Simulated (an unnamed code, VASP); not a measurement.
# AlP: VASP beside the unnamed code

Aim: how closely do two programs agree when they are given the same cell, functional and k mesh? The cell is taken from a series of runs on this material, whose earlier steps may have relaxed, scaled, displaced or heated it; both programs get it as it stands.

Method: plane waves, with VASP 6.6.1 beside it; PBE0, in the unnamed code.

## (1) The structure

The structure is cubic, space group F-43m (No. 216). Conventional cell: a = 5.457 Å, b = 5.457 Å, c = 5.457 Å, α = 90.00°, β = 90.00°, γ = 90.00°. Nearest to Al lie 4 P at 2.36 Å. Nearest to P lie 4 Al at 2.36 Å. Farther neighbours are not listed.

## (2) the unnamed code: single point, PBE0

The unnamed code runs on its default PAW (the set named soft_2) files.

With cell and atoms fixed, the geometry can't cause a difference; cores, projectors, grids and the points listed under the comparison can.

Input file input.yaml:

```yaml
crystal:
  lattice:
    - [0.0, 2.7285, 2.7285]
    - [2.7285, 0.0, 2.7285]
    - [2.7285, 2.7285, 0.0]
  atoms:
    - { symbol: Al, position: [0.0, 0.0, 0.0] }
    - { symbol: P, position: [0.25, 0.25, 0.25] }
kpoints:
  mp_grid: { grid: [8, 8, 8] }
  band_path: { path: [[0.0, 0.0, 0.0], [0.5, 0.0, 0.5]], npoints: 1 }
scf:
  occupations: { method: fermi_dirac, width: 0.02 }
  n_extra_bands: 4
hamiltonian:
  xc: pbe0
  pseudopotentials: { kind: paw }
output:
  forces: true
  write_potential: true
  volumetric_format: []
  fatbands: true
```

On the command line:

```console
dft run input.yaml --threads 4 --pin off --max-ram 8192MiB --backend cpu --events-out ev --progress --plain --runs-dir out
```

Numbers of over 12 decimals in the logs are rounded to 6 here.

The log of the run:

```text
scf.n_extra_bands = 4 over 4 filled bands (N_el = 8.0): the run solves 8 bands
Engine: dft, x86_64-unknown-linux-gnu
Pseudopotentials: kind: paw
Pseudopotential: Al, paw, valence charge 3, recommended cutoff 420 eV (normal), Al.paw
Pseudopotential: P, paw, valence charge 5, recommended cutoff 420 eV (normal), P.paw
Functional definition: PBE0
  parameter a = 0.25
  parameter kappa = 0.804
  parameter beta = 0.066725
  exchange = (1 - a)*pbe_x(kappa = kappa, mu = beta*pi^2/3) + a*exact_x
  correlation = pbe_c(beta = beta)
Crystal: 2 atoms, lattice volume = 40.626 Å³
Basis set: ecut = 420 eV, 821 PW (Γ), exchange–correlation on 54×54×54 points (8 copies of the dense FFT grid, shifted against one another)
Bands: 8, of which v1, the nominal top of the filled ones, is band 4 counted from 1 (3 counted from 0)
Symmetry: 24 space group operations
Space group: F-43m (ITA 216), of the structure as read, at distance tolerance 3.4e-5 Å
k-points: 29 of 512 (time reversal used)
Non-local potential: Al, projectors of the file, l = 0: 2, l = 1: 2, l = 2: 1
Non-local potential: P, projectors of the file, l = 0: 2, l = 1: 2, l = 2: 2
PAW form: soft (Blöchl's): semilocal exchange-correlation on the pseudo side does not see the compensation charge
PAW frozen core: Al, regenerated for the run's functional, and the local potential with it (the file was generated under x = pbe(κ = 0.804, μ = 0.219515), c = pbe(β = 0.066725))
PAW frozen core: P, regenerated for the run's functional, and the local potential with it (the file was generated under x = pbe(κ = 0.804, μ = 0.219515), c = pbe(β = 0.066725))
PAW one-centre angular grid: Al, 110 points (default); XC on 64 Gauss nodes
PAW one-centre angular grid: P, 110 points (default); XC on 64 Gauss nodes
Initial density: superposition of atomic densities (neutral atoms: chi_scale 0, normalization atom), corrected by the library's trained network
Initial wavefunctions: pseudopotential atomic-orbital guess
Functional: x = pbe(κ = 0.804, μ = 0.219515), c = pbe(β = 0.066725), warm-up for x = 0.75 pbe(κ = 0.804, μ = 0.219515) + 0.25 exact, c = pbe(β = 0.066725)
SCF iter   1: F=—  HF=-1294.428837 eV  |F-HF|=—  |Δ(HF+E_count)|=         —  Δρ=1.37e-3  dr2=1.36e-3  ethr=1.77e-3  ⟨swp⟩=8.6  Hψ=1290  notcnv=0
preconditioner: auto → none  [insulator: Δε(μ)=1.555 eV  Ē_g=9.979 eV  σ=0.020 eV  W_gap=1.00  n_scr=8 (ndim 8)  ℏωp=16.5 eV  f_vac=0.000  D(μ)=0.00/eV (n_scr^D=0)]
iter 2 solved again at ethr=7.02e-7 eV; its pass at ethr=1.70e-5 eV (dr2=5.62e-5 eV) is discarded
SCF iter   2: F=-1294.428715 eV  HF=-1294.428672 eV  |F-HF|=4.30e-5  |Δ(HF+E_count)|=   1.65e-4  Δρ=3.93e-4  dr2=5.73e-5  ethr=7.02e-7  ⟨swp⟩=2.6  Hψ=1078  notcnv=0  defer=4
SCF 1 stopped early in 2 iterations: F = -1294.428715 eV  dr2 = 5.73e-5
  greatest PAW one-centre occupation: 0.780 electrons in one spin orbital (limit 2), on the P atom at site 1 (counted from 0), in its partial waves of l = 0
Initial density: handed on by an earlier stage of this run
Initial wavefunctions: those handed on with the density
Functional: x = 0.75 pbe(κ = 0.804, μ = 0.219515) + 0.25 exact, c = pbe(β = 0.066725)
Frozen-core exchange: fock
SCF iter   1: F=—  HF=-1295.790839 eV  |F-HF|=—  |Δ(HF+E_count)|=         —  Δρ=2.33e-3  dr2=2.18e-3  ethr=7.16e-6  ⟨swp⟩=6.8  Hψ=1179  notcnv=0
preconditioner: auto → none  [insulator: Δε(μ)=2.892 eV  Ē_g=12.188 eV  σ=0.020 eV  W_gap=1.00  n_scr=8 (ndim 8)  ℏωp=16.5 eV  f_vac=0.000  D(μ)=0.00/eV (n_scr^D=0)]
SCF iter   2: F=—  HF=-1295.789826 eV  |F-HF|=—  |Δ(HF+E_count)|=   1.01e-3  Δρ=1.07e-3  dr2=8.31e-4  ethr=7.16e-6  ⟨swp⟩=3.0  Hψ=541  notcnv=0
SCF iter   3: F=—  HF=-1295.793095 eV  |F-HF|=—  |Δ(HF+E_count)|=   3.27e-3  Δρ=5.41e-4  dr2=1.25e-4  ethr=4.06e-6  ⟨swp⟩=3.9  Hψ=540  notcnv=0
SCF iter   4: F=—  HF=-1295.793059 eV  |F-HF|=—  |Δ(HF+E_count)|=   3.60e-5  Δρ=8.59e-5  dr2=1.81e-5  ethr=1.25e-6  ⟨swp⟩=2.0  Hψ=360  notcnv=0
SCF iter   5: F=-1295.793146 eV  HF=-1295.793148 eV  |F-HF|=1.75e-6  |Δ(HF+E_count)|=   8.95e-5  Δρ=9.01e-5  dr2=3.76e-6  ethr=2.76e-8  ⟨swp⟩=4.0  Hψ=621  notcnv=0
SCF 2 stopped early in 5 iterations: F = -1295.793146 eV  dr2 = 3.76e-6
  greatest PAW one-centre occupation: 0.775 electrons in one spin orbital (limit 2), on the P atom at site 1 (counted from 0), in its partial waves of l = 0
hybrid outer 1: dexx = +4.187e-3 eV, tail = 8.71e-6 eV
Frozen-core exchange: fock
SCF iter   1: F=—  HF=-1295.793172 eV  |F-HF|=—  |Δ(HF+E_count)|=         —  Δρ=1.83e-5  dr2=1.28e-7  ethr=5.44e-7  ⟨swp⟩=4.5  Hψ=637  notcnv=0
preconditioner: auto → none  [insulator: Δε(μ)=2.936 eV  Ē_g=12.196 eV  σ=0.020 eV  W_gap=1.00  n_scr=8 (ndim 8)  ℏωp=16.5 eV  f_vac=0.000  D(μ)=0.00/eV (n_scr^D=0)]
SCF iter   2: F=-1295.793172 eV  HF=-1295.793172 eV  |F-HF|=3.79e-9  |Δ(HF+E_count)|=   7.18e-9  Δρ=5.04e-6  dr2=2.23e-8  ethr=1.44e-9  ⟨swp⟩=3.3  Hψ=473  notcnv=0
SCF 3 converged in 2 iterations: F = -1295.793172 eV  dr2 = 2.23e-8
  Residual-converged pass: ⟨swp⟩=3.0  Hψ=457  notcnv=0  max |occ|·‖R‖ = 5.7e-6 eV (tolerance 6.7e-6 eV)  dr2=2.33e-8  dr2_onsite=5.05e-10  max |Δocc| = 0.0e0
hybrid outer 2: dexx = +8.321e-8 eV, tail = 4.62e-8 eV, Δε = 2.14e-3 eV (about 3.04e-4 eV left of the loop's levels)
NSCF: frozen V_eff on 2 k-points
hybrid SCF converged: 2 outer / 7 inner (+2 warm-up), last move |dexx| = 8.32e-8 eV, tail = 4.62e-8 eV
Stability not checked: this state was not tested for a lower state beside it, because the functional holds exact exchange (a hybrid, or Hartree-Fock), whose exchange loop this test does not read (fock_operator; see scf.lower_state_search)
Free energy (F): -1295.793172 eV
Frozen-core exchange: fock
Harris-Foulkes:  -1295.793172 eV  (|F-HF|=3.79e-9)
Internal energy: -1295.793172 eV  (E = F + TS)
E sigma→0 (E₀):  -1295.793172 eV
Fermi energy:    5.703628 eV
--- Per-component energies (eV) ---
  E_band       = -5.720085
  E_kinetic    = 94.100978
  E_local      = -81.546629  (includes V_loc(G=0)·N_el)
  E_nonlocal   = 43.877264
  E_hartree    = 25.045215
  E_xc         = -78.899932
  E_vxc        = -70.448998  (∫ρ·V_xc dr)
  E_exx        = -15.129627  (= α·E_x^exact, valence–valence)
  E_paw        = -1045.712474  (= ΣΔE_a)
  E_vpaw       = -11.534313  (= ΣTr[D̂ρ^β])
  E_aug_tail   = 0.000001  (compensation charges beyond the density's cutoff)
  E_ewald      = -237.412591
  E_core_change = -0.115376  (= ΣΔE_core)
  E_smearing   = -0.000000  (= −TS)
  E_closure    = -0.000001  (closes the sum)
  Σ components = -1295.793172   (vs F -1295.793172, Δ=0.00e0)
--- Forces (eV/Å), atoms counted from 1 ---
  atom   1  Al     0.00000000    -0.00000000     0.00000000
  atom   2  P     -0.00000000     0.00000000    -0.00000000
  max |Σ_I F_I| component: 7.40e-17 eV/Å
--- Band table (eV; the first three rows and the last of 29) ---
  k-point 0: bands = ["-8.6123", "4.2358", "4.2358", "4.2358", "9.1660", "10.4520"]
  k-point 1: bands = ["-8.4211", "2.9167", "4.0742", "4.0742", "9.5758", "10.7615"]
  k-point 2: bands = ["-7.8824", "0.7200", "3.7473", "3.7473", "9.1453", "11.0824"]
  k-point 28: bands = ["-5.9482", "-1.2401", "0.7008", "1.1309", "10.0966", "12.0263"]
  guard bands above this table: 2 of the run's 8 bands. The solve was not asked for them (output.publish_guard_bands: true or output.eigenvalues: true publishes all)
```

It took 16 s on 4 threads of Intel Xeon Platinum 8488C (Sapphire Rapids), shared host; peak memory 1.9 GiB.

## (3) VASP: single point, PBE0

The same cell, functional, mesh and smearing now go to VASP, with its own data sets.

Lines of VASP's logs that name or quote its potential files are left out.

The run reads the wave functions of an earlier VASP run, which isn't shown here.

Input file INCAR:

```
SYSTEM = AlP
PREC = Accurate
ENCUT = 400
EDIFF = 1E-06
NELM = 100
ISMEAR = -1
SIGMA = 0.02
LREAL = .FALSE.
ALGO = Normal
LHFCALC = .TRUE.
AEXX = 0.25
GGA = PE
LASPH = .TRUE.
NBANDS = 10
PRECFOCK = Fast
LORBIT = 11
LWAVE = .FALSE.
LCHARG = .FALSE.
KPAR = 8
ISIF = 2
```

Input file POSCAR:

```
AlP
1.0
    0.0000000000      2.7285000000      2.7285000000
    2.7285000000      0.0000000000      2.7285000000
    2.7285000000      2.7285000000      0.0000000000
Al P
1 1
Direct
    0.0000000000      0.0000000000      0.0000000000
    0.2500000000      0.2500000000      0.2500000000
```

Input file KPOINTS:

```
Automatic mesh
0
Gamma
8 8 8
0 0 0
```

The projector-augmented-wave data sets are Al and P (PBE family, release 64).

On the command line:

```console
mpirun -np 8 vasp_std
```

The log of the run:

```text
[banner, memory and clock lines left out]
running    8 mpi-ranks, on    1 nodes
 distrk:  each k-point on    1 cores,    8 groups
 distr:  one band on    1 cores,    1 groups

 POSCAR found type information on POSCAR AlP
 POSCAR found :  2 types and       2 ions
|                                                                             |
|           W    W    AA    RRRRR   N    N  II  N    N   GGGG   !!!           |
|           W    W   A  A   R    R  NN   N  II  NN   N  G    G  !!!           |
|           W    W  A    A  R    R  N N  N  II  N N  N  G       !!!           |
|           W WW W  AAAAAA  RRRRR   N  N N  II  N  N N  G  GGG   !            |
|           WW  WW  A    A  R   R   N   NN  II  N   NN  G    G                |
|           W    W  A    A  R    R  N    N  II  N    N   GGGG   !!!           |
|                                                                             |
|     For optimal performance we recommend to set                             |
|       NCORE = 2 up to number-of-cores-per-socket                            |
|     NCORE specifies how many cores store one orbital (NPAR=cpu/NCORE).      |
|     This setting can greatly improve the performance of VASP for DFT.       |
|     The default, NCORE=1 might be grossly inefficient on modern             |
|     multi-core architectures or massively parallel machines. Do your        |
|     Unfortunately you need to use the default for GW and RPA                |
|     calculations (for HF NCORE is supported but not extensively tested      |
|     yet).                                                                   |
|                                                                             |

 LDA part: xc-table for (Slater+PW92), standard interpolation
 found WAVECAR, reading the header
 POSCAR, INCAR and KPOINTS ok, starting setup
 FFT: planning ... GRIDC
 FFT: planning ... GRID_SOFT
 FFT: planning ... GRID
 reading WAVECAR
 the WAVECAR file was read successfully
 initial charge from wavefunction
 entering main loop
       N       E                     dE             d eps       ncg     rms          rms(c)
DAV:   1    -0.128992657120E+02   -0.12899E+02   -0.55463E-01   758   0.379E+00    0.896E+00
DAV:   2    -0.129041254733E+02   -0.48598E-02   -0.91742E-03   710   0.572E-01    0.611E+00
DAV:   3    -0.129036642519E+02    0.46122E-03   -0.43396E-04   676   0.137E-01    0.370E+00
DAV:   4    -0.129034505717E+02    0.21368E-03   -0.61841E-05   686   0.461E-02    0.220E+00
DAV:   5    -0.129033752620E+02    0.75310E-04   -0.22571E-05   660   0.265E-02    0.128E+00
DAV:   6    -0.129033492205E+02    0.26041E-04   -0.69347E-06   652   0.158E-02    0.742E-01
DAV:   7    -0.129033402315E+02    0.89890E-05   -0.21157E-06   600   0.925E-03    0.429E-01
DAV:   8    -0.129033371974E+02    0.30341E-05   -0.64312E-07   342   0.549E-03    0.253E-01
DAV:   9    -0.129033362260E+02    0.97132E-06   -0.37355E-07   302   0.431E-03
   1 F= -.12903336E+02 E0= -.12903336E+02  d E =-.111176E-10
```

From OUTCAR (step 3):

```text
ion  position               nearest neighbor table
   1  0.000  0.000  0.000-   2 2.36   2 2.36   2 2.36   2 2.36
   2  0.250  0.250  0.250-   1 2.36   1 2.36   1 2.36   1 2.36

  LATTYP: Found a face centered cubic cell.
 ALAT       =     5.4570000000

 Subroutine GETGRP returns: Found 24 space group operations
 (whereof 24 operations were pure point group operations)

The static configuration has the point symmetry T_d .

 Found     29 irreducible k-points:

   k-points           NKPTS =     29   k-points in BZ     NKDIM =    512   number of bands    NBANDS=     10

   dimension x,y,z NGX =    28 NGY =   28 NGZ =   28
   dimension x,y,z NGXF=    56 NGYF=   56 NGZF=   56

   ENCUT  =  400.0 eV  29.40 Ry    5.42 a.u.   6.29  6.29  6.29*2*pi/ulx,y,z

   NELECT =       8.0000    total number of electrons

 k-points in reciprocal lattice and weights: Automatic mesh
   0.00000000  0.00000000  0.00000000       0.002
   0.12500000  0.00000000  0.00000000       0.016
   0.25000000  0.00000000  0.00000000       0.016
   0.37500000  0.00000000  0.00000000       0.016
   0.50000000  0.00000000  0.00000000       0.008
   0.12500000  0.12500000  0.00000000       0.012
   0.25000000  0.12500000  0.00000000       0.047
   0.37500000  0.12500000  0.00000000       0.047
   0.50000000  0.12500000  0.00000000       0.047
[...]
-0.37500000  0.50000000  0.12500000       0.023
  -0.25000000  0.50000000  0.25000000       0.012

  exchange ACFDT corr.  =         0.00000000  see jH, gK, PRB 81, 115126

 average (electrostatic) potential at core
       1 -70.6855       2 -78.5845

 E-fermi :   4.1610

 k-point     1 :       0.0000    0.0000    0.0000
  band No.  band energies     occupation
      1      -9.1054      2.00000
      2       3.7629      2.00000
      3       3.7629      2.00000
      4       3.7629      2.00000
      5       8.6803      0.00000
      6       9.9700      0.00000
      7       9.9700      0.00000
      8       9.9700      0.00000
      9      14.5258      0.00000
    ...

 k-point     2 :       0.1250    0.0000    0.0000
  band No.  band energies     occupation
      1      -8.9139      2.00000
      2       2.4399      2.00000
      3       3.6002      2.00000
      4       3.6002      2.00000
      5       9.0907      0.00000
      6      10.2813      0.00000
      7      10.2813      0.00000
      8      10.5357      0.00000
      9      13.9789      0.00000
    ...

 k-point     3 :       0.2500    0.0000    0.0000
  band No.  band energies     occupation
      1      -8.3739      2.00000
      2       0.2379      2.00000
      3       3.2712      2.00000
      4       3.2712      2.00000
      5       8.6610      0.00000
      6      10.6099      0.00000
      7      10.6099      0.00000
      8      12.5243      0.00000
      9      13.9581      0.00000
    ...

  Total        0.1457948      0.1457948      0.1457948      0.0000000     -0.0000000     -0.0000000
  in kB        5.7497750      5.7497750      5.7497750      0.0000000     -0.0000000     -0.0000000
  external PRESSURE =       5.7497750 kB  Pullay stress =       0.0000000 kB

  energy-cutoff  :      400.00
  volume of cell :       40.63
      direct lattice vectors                 reciprocal lattice vectors
     0.000000000  2.728500000  2.728500000    -0.183250870  0.183250870  0.183250870
     2.728500000  0.000000000  2.728500000     0.183250870 -0.183250870  0.183250870
     2.728500000  2.728500000  0.000000000     0.183250870  0.183250870 -0.183250870

 POSITION                                       TOTAL-FORCE (eV/Angst)
 -----------------------------------------------------------------------------------
      0.00000      0.00000      0.00000         0.000000     -0.000000      0.000000
      1.36425      1.36425      1.36425        -0.000000      0.000000     -0.000000
 -----------------------------------------------------------------------------------
    total drift:                               -0.000000     -0.000001     -0.000000

  FREE ENERGIE OF THE ION-ELECTRON SYSTEM (eV)
  ---------------------------------------------------
  free  energy   TOTEN  =       -12.9033362260 eV

  energy  without entropy=      -12.9033362260  energy(sigma->0) =      -12.90333623

 total charge
# of ion       s       p       d       tot
------------------------------------------
    1        0.452   0.402   0.000   0.854
    2        1.004   1.617   0.000   2.622
--------------------------------------------------
tot          1.456   2.019   0.000   3.475

[... 3 further parts left out ...]
```

The run ends at a pressure of 0.57 GPa.

## (4) Differences

Known differences besides the potentials themselves: exact exchange at q = 0 is treated differently, which shows on coarse meshes; VASP keeps PBE cores, the unnamed code makes them for the functional; the cutoff is 420 eV in the unnamed code and 400 eV in VASP; VASP takes a coarser grid for exact exchange (PRECFOCK = Fast). Total energies have different zeros and are not compared.

Compared:

| quantity | unnamed code | VASP | difference |
| --- | --- | --- | --- |
| gap on the k mesh (eV) | 2.936 | 2.945 | -0.010 |

A gap on the mesh is an upper bound, since the band edges may lie between its points.

## (5) Outcome

| Quantity | Value |
| --- | --- |
| difference in gap on the k mesh (single point, PBE0) | -0.0096 eV |

**Reading.** The difference in gap on the k mesh is -0.0096 eV (single point, PBE0), within the 0.08 eV picked in this series as the mark of a large difference. Such differences can come from data sets, numerical settings and the points named under the comparisons, not from the functional's error against experiment.

[Lines on the potential files, build, host, timing and source positions are cut from VASP's logs without a mark.]

[Logs are printed without paths, hosts, clocks, repeated set-up lines and the standing remarks that a program may print on its own settings, such as how far it seeks lower states.]

[Hosts, paths, dates, database ids (printed as entryN), source tags and the programs' standing remarks are cut or masked in the printed files.]

[VASP runs that did not converge can be left out without a line of their own.]
